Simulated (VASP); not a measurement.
These are PBE GGA, VASP's PBE PAW potentials (set 64) (plane waves; VASP) values and carry that method's errors.

Input for VASP

File KPOINTS:
```
Automatic mesh
0
Gamma
10 10 6
0 0 0
```

**POSCAR**
```
Y
3.6567780
  0.4999999306  -0.8660253595   0.0000000000
  0.4999999306   0.8660253595   0.0000000000
  0.0000000000   0.0000000000   1.5433831464
Y
2
direct
  0.3175445026   0.6824554974   0.2500000000
  0.6666670000   0.3333330000   0.7500000000
```

INCAR:
```
LREAL = .FALSE.
ENCUT = 480   ! plane-wave cut-off (eV)
ISMEAR = 1
SIGMA = 0.1
ISIF = 2   ! forces and stress, cell fixed
LCHARG = .FALSE.
ALGO = Normal
LWAVE = .FALSE.
PREC = Accurate
LASPH = .TRUE.
GGA = PE   ! PBE
NELM = 100
EDIFF = 1E-7
LMAXMIX = 4
SYSTEM = Y
```

POTCAR, in this order: Y_sv (PBE.64 set). Program: vasp_std.

The resulting files:

**OSZICAR**
```
       N       E                     dE             d eps       ncg     rms          rms(c)
DAV:   1     0.851815562370E+02    0.85182E+02   -0.11240E+04  3736   0.132E+03
DAV:   2    -0.590786896476E+01   -0.91089E+02   -0.90255E+02  4672   0.278E+02
DAV:   3    -0.131103711758E+02   -0.72025E+01   -0.71364E+01  7086   0.468E+01
DAV:   4    -0.132521406824E+02   -0.14177E+00   -0.14169E+00  4122   0.749E+00
DAV:   5    -0.132566146113E+02   -0.44739E-02   -0.44730E-02  5400   0.968E-01    0.327E+01
DAV:   6    -0.129300725424E+02    0.32654E+00   -0.43669E-01  3756   0.476E+00    0.204E+01
DAV:   7    -0.128763783199E+02    0.53694E-01   -0.85975E-01  4645   0.616E+00    0.189E+00
DAV:   8    -0.128664729905E+02    0.99053E-02   -0.18050E-01  4490   0.275E+00    0.148E+00
DAV:   9    -0.128652494486E+02    0.12235E-02   -0.43190E-03  5397   0.465E-01    0.438E-01
DAV:  10    -0.128654830734E+02   -0.23362E-03   -0.25195E-03  3797   0.529E-01    0.480E-01
DAV:  11    -0.128653561723E+02    0.12690E-03   -0.24398E-04  4058   0.164E-01    0.495E-02
DAV:  12    -0.128653511316E+02    0.50407E-05   -0.36217E-05  4180   0.589E-02    0.197E-02
DAV:  13    -0.128653528935E+02   -0.17619E-05   -0.59550E-06  4042   0.246E-02    0.711E-04
DAV:  14    -0.128653529738E+02   -0.80297E-07   -0.17053E-07  4162   0.267E-03
   1 F= -.12865353E+02 E0= -.12866292E+02  d E =0.281782E-02
```

OUTCAR:
```
------------------------ aborting loop because EDIFF is reached ----------------------------------------
  FORCE on cell =-STRESS in cart. coord.  units (eV):
  Direction    XX          YY          ZZ          XY          YZ          ZX
  --------------------------------------------------------------------------------------
  Total        0.1395920     -0.1496706      0.0378246      0.0000000      0.0000000      0.0000000
  in kB        3.4219303     -3.6689941      0.9272233      0.0000000      0.0000000      0.0000000
  external PRESSURE =       0.2267198 kB  Pullay stress =       0.0000000 kB
  volume of cell :       65.36
      direct lattice vectors                 reciprocal lattice vectors
     1.828388746 -3.166862482  0.000000000     0.273464820 -0.157884974  0.000000000
     1.828388746  3.166862482  0.000000000     0.273464820  0.157884974  0.000000000
     0.000000000  0.000000000  5.643809535     0.000000000  0.000000000  0.177185285
 POSITION                                       TOTAL-FORCE (eV/Angst)
 -----------------------------------------------------------------------------------
      1.82839      1.15562      1.41095         0.000000     -0.127836      0.000000
      1.82839     -1.05562      4.23286         0.000000      0.127836      0.000000
 -----------------------------------------------------------------------------------
    total drift:                                0.000000     -0.000001      0.000000
  FREE ENERGIE OF THE ION-ELECTRON SYSTEM (eV)
  ---------------------------------------------------
  free  energy   TOTEN  =       -12.8653529738 eV

  energy  without entropy=      -12.8681707967  energy(sigma->0) =      -12.86629225
```
(Selected blocks of OUTCAR.)

The compound is Y in the hcp structure. This cell was strained or had an atom moved on purpose.
